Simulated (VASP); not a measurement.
Level of theory: r2SCAN meta-GGA, VASP's PBE PAW potentials (set 64) (plane waves; VASP).

VASP ran on this input.

POSCAR:
```
Co
1.0
  2.4720000000   0.0000000000   0.0000000000
 -1.2360000000   2.1408150000   0.0000000000
  0.0000000000   0.0000000000   4.0211400000
Co
2
Cartesian
 -0.0000012360   1.4272107136   1.0052850000
  1.2360012360   0.7136042864   3.0158550000
```

### INCAR
```
SYSTEM = Co
PREC = Accurate
ENCUT = 400
EDIFF = 1E-6
NELM = 100
ALGO = Normal
LREAL = .FALSE.
LASPH = .TRUE.
ISMEAR = 1
SIGMA = 0.1
METAGGA = R2SCAN
LMIXTAU = .TRUE.
LMAXMIX = 4
ISPIN = 2
LORBIT = 10
LWAVE = .FALSE.
LCHARG = .FALSE.
IBRION = 2
ISIF = 3
NSW = 60
EDIFFG = -0.01
```

### KPOINTS
```
Automatic mesh
0
Gamma
15 15 8
0 0 0
```

POTCAR, in this order: Co (PBE.64 set). Program: vasp_std. The INCAR's line for the spin-polarised start is left out here.

Output

**OSZICAR**
```
       N       E                     dE             d eps       ncg     rms          rms(c)
DAV:   1     0.578832087761E+02    0.57883E+02   -0.72837E+03  8283   0.137E+03
DAV:   2    -0.293890955222E+02   -0.87272E+02   -0.81084E+02  8121   0.245E+02
DAV:   3    -0.314457644862E+02   -0.20567E+01   -0.20174E+01  9717   0.529E+01
DAV:   4    -0.314823635566E+02   -0.36599E-01   -0.36590E-01 11797   0.519E+00
DAV:   5    -0.314825431159E+02   -0.17956E-03   -0.17956E-03 10055   0.397E-01    0.178E+01
DAV:   6    -0.271970921838E+02    0.42855E+01   -0.23515E+01  9045   0.101E+02    0.103E+01
DAV:   7    -0.264141144753E+02    0.78298E+00   -0.27625E+00  9563   0.331E+01    0.533E+00
DAV:   8    -0.264330261351E+02   -0.18912E-01   -0.82526E-02 11097   0.287E+00    0.199E+00
DAV:   9    -0.264141214851E+02    0.18905E-01   -0.15032E-02 10659   0.181E+00    0.675E-01
DAV:  10    -0.264108590187E+02    0.32625E-02   -0.12328E-02 10580   0.208E+00    0.281E-01
DAV:  11    -0.264109110692E+02   -0.52050E-04   -0.73133E-04  9365   0.435E-01    0.170E-01
DAV:  12    -0.264108654912E+02    0.45578E-04   -0.10354E-04 10705   0.202E-01    0.829E-02
DAV:  13    -0.264108734996E+02   -0.80084E-05   -0.33446E-05 10636   0.840E-02    0.196E-02
DAV:  14    -0.264108819468E+02   -0.84472E-05   -0.54513E-06  8786   0.292E-02    0.932E-03
DAV:  15    -0.264108811212E+02    0.82561E-06   -0.55314E-07  4680   0.152E-02
   1 F= -.26410881E+02 E0= -.26410755E+02  d E =-.264109E+02  mag=     3.3768
       N       E                     dE             d eps       ncg     rms          rms(c)
DAV:   1    -0.264941617071E+02   -0.83280E-01   -0.98920E-01  8100   0.187E+01    0.237E+00
DAV:   2    -0.264197727767E+02    0.74389E-01   -0.31886E-01  9164   0.123E+01    0.166E+00
DAV:   3    -0.264121632488E+02    0.76095E-02   -0.25609E-02  9941   0.338E+00    0.704E-01
DAV:   4    -0.264111270866E+02    0.10362E-02   -0.82180E-04 10427   0.427E-01    0.227E-01
DAV:   5    -0.264102164125E+02    0.91067E-03   -0.27815E-04 11940   0.249E-01    0.568E-02
DAV:   6    -0.264102044644E+02    0.11948E-04   -0.75401E-05 10195   0.115E-01    0.305E-02
DAV:   7    -0.264102037426E+02    0.72179E-06   -0.38757E-06  8487   0.287E-02
   2 F= -.26410204E+02 E0= -.26410099E+02  d E =0.677379E-03  mag=     3.3676
       N       E                     dE             d eps       ncg     rms          rms(c)
DAV:   1    -0.264385576368E+02   -0.28353E-01   -0.30512E-01  8107   0.105E+01    0.132E+00
DAV:   2    -0.264156798422E+02    0.22878E-01   -0.10454E-01  9129   0.694E+00    0.987E-01
DAV:   3    -0.264128325761E+02    0.28473E-02   -0.89777E-03  9871   0.200E+00    0.388E-01
DAV:   4    -0.264124504940E+02    0.38208E-03   -0.31487E-04 10365   0.267E-01    0.132E-01
DAV:   5    -0.264121732639E+02    0.27723E-03   -0.14714E-04 10830   0.180E-01    0.303E-02
DAV:   6    -0.264121731629E+02    0.10109E-06   -0.14167E-05  8561   0.412E-02    0.124E-02
DAV:   7    -0.264121865616E+02   -0.13399E-04   -0.46552E-06  9017   0.328E-02    0.272E-03
DAV:   8    -0.264121873671E+02   -0.80550E-06   -0.26084E-07  4743   0.664E-03
   3 F= -.26412187E+02 E0= -.26412106E+02  d E =-.130625E-02  mag=     3.3699
       N       E                     dE             d eps       ncg     rms          rms(c)
DAV:   1    -0.264121989905E+02   -0.12429E-04   -0.12072E-04  8142   0.208E-01    0.264E-02
DAV:   2    -0.264121918131E+02    0.71774E-05   -0.41085E-05  9157   0.138E-01    0.196E-02
DAV:   3    -0.264121877382E+02    0.40749E-05   -0.34310E-06  6875   0.391E-02    0.781E-03
DAV:   4    -0.264121883136E+02   -0.57535E-06   -0.11316E-07  4134   0.511E-03
   4 F= -.26412188E+02 E0= -.26412108E+02  d E =-.130719E-02  mag=     3.3698
       N       E                     dE             d eps       ncg     rms          rms(c)
DAV:   1    -0.264123258448E+02   -0.13811E-03   -0.45728E-03  9094   0.593E-01    0.725E-02
DAV:   2    -0.264122407070E+02    0.85138E-04   -0.76947E-05 10136   0.151E-01    0.383E-02
DAV:   3    -0.264122008403E+02    0.39867E-04   -0.38661E-05  9464   0.733E-02    0.110E-02
DAV:   4    -0.264122185714E+02   -0.17731E-04   -0.51722E-06  8831   0.314E-02    0.299E-03
DAV:   5    -0.264122173291E+02    0.12423E-05   -0.51440E-07  4422   0.114E-02    0.185E-03
DAV:   6    -0.264122174078E+02   -0.78768E-07   -0.17031E-07  4106   0.449E-03
   5 F= -.26412217E+02 E0= -.26412148E+02  d E =-.290943E-04  mag=     3.3693
```

### OUTCAR
```
------------------------ aborting loop because EDIFF is reached ----------------------------------------
  FORCE on cell =-STRESS in cart. coord.  units (eV):
  Direction    XX          YY          ZZ          XY          YZ          ZX
  --------------------------------------------------------------------------------------
  Total        0.0029205      0.0029205      0.0108315      0.0000000     -0.0000000      0.0000000
  in kB        0.2219029      0.2219029      0.8229930      0.0000000     -0.0000000      0.0000000
  external PRESSURE =       0.4222663 kB  Pullay stress =       0.0000000 kB
  volume of cell :       21.09
      direct lattice vectors                 reciprocal lattice vectors
     2.462674676  0.000000000  0.000000000     0.406062567  0.234440310 -0.000000000
    -1.231337338  2.132739030 -0.000000000    -0.000000000  0.468880621 -0.000000000
    -0.000000000  0.000000000  4.014745035    -0.000000000  0.000000000  0.249081820
 POSITION                                       TOTAL-FORCE (eV/Angst)
 -----------------------------------------------------------------------------------
     -0.00000      1.42183      1.00369         0.000000     -0.000000      0.000000
      1.23134      0.71091      3.01106        -0.000000      0.000000      0.000000
 -----------------------------------------------------------------------------------
    total drift:                                0.000017      0.000017     -0.000028
  FREE ENERGIE OF THE ION-ELECTRON SYSTEM (eV)
  ---------------------------------------------------
  free  energy   TOTEN  =       -26.4122174078 eV

  energy  without entropy=      -26.4120098633  energy(sigma->0) =      -26.41214823

 total charge

# of ion       s       p       d       tot
------------------------------------------
    1        0.521   0.583   7.248   8.352
    2        0.521   0.583   7.248   8.352
--------------------------------------------------
tot          1.041   1.166  14.497  16.704

 magnetization (x)

# of ion       s       p       d       tot
------------------------------------------
    1       -0.016  -0.093   1.854   1.746
    2       -0.016  -0.093   1.854   1.746
--------------------------------------------------
tot         -0.031  -0.186   3.708   3.492

 reached required accuracy - stopping structural energy minimisation
```
(Selected blocks of OUTCAR.)

CONTCAR:
```
Co
   1.00000000000000
     2.4626746756163223    0.0000000000000000    0.0000000000000000
    -1.2313373378081611    2.1327390299021354   -0.0000000000000000
    -0.0000000000000000    0.0000000000000000    4.0147450351982394
  Co
     2
Direct
     0.3333330000000032    0.6666669999999968    0.2500000000000000
     0.6666669999999968    0.3333330000000032    0.7500000000000000
```

File OUTCAR:
```
 val. band max:       10.7435771066   @ k =   0.1333   0.0667   0.0000

 cond. band min:      10.7471403084   @ k =   0.2000   0.0000   0.1250


 Fermi energy:        10.7436698496

 spin component 1

 k-point     1 :       0.0000    0.0000    0.0000
  band No.  band energies     occupation
      1       1.2338      1.00000
      2       4.8688      1.00000
      3       7.3317      1.00000
      4       7.3896      1.00000
      5       7.3900      1.00000
      6       7.6991      1.00000
      7       7.6994      1.00000
      8       8.0611      1.00000
      9       8.0612      1.00000
     10       9.1708      1.00000
     11       9.1709      1.00000
     12      10.4122      1.00001
     13      17.0805      0.00000
     14      33.8002      0.00000
     15      36.7141      0.00000

 k-point     2 :       0.0667   -0.0000    0.0000
  band No.  band energies     occupation
      1       1.3995      1.00000
      2       4.9659      1.00000
      3       7.1890      1.00000
      4       7.4659      1.00000
      5       7.5132      1.00000
      6       7.6645      1.00000
      7       7.7674      1.00000
      8       7.9766      1.00000
      9       8.0140      1.00000
     10       8.6439      1.00000
     11       9.1904      1.00000
     12      11.1350     -0.00000
     13      17.1123      0.00000
     14      32.5474      0.00000
     15      34.6497      0.00000

 k-point     3 :       0.1333   -0.0000    0.0000
  band No.  band energies     occupation
      1       1.8848      1.00000
      2       5.2243      1.00000
      3       6.9815      1.00000
      4       7.5319      1.00000
      5       7.5500      1.00000
      6       7.6866      1.00000
      7       7.7384      1.00000
      8       7.8902      1.00000
      9       7.9629      1.00000
     10       8.1577      1.00000
     11       9.2367      1.00000
     12      12.3871     -0.00000
     13      17.2174      0.00000
...
```

The run has a spin-polarised start.

The structure comes from a computed database's Co entry (P6_3/mmc); how it stands against other phases isn't given here. This run relaxes it. Symmetry was kept, so distortions that lower it aren't found.
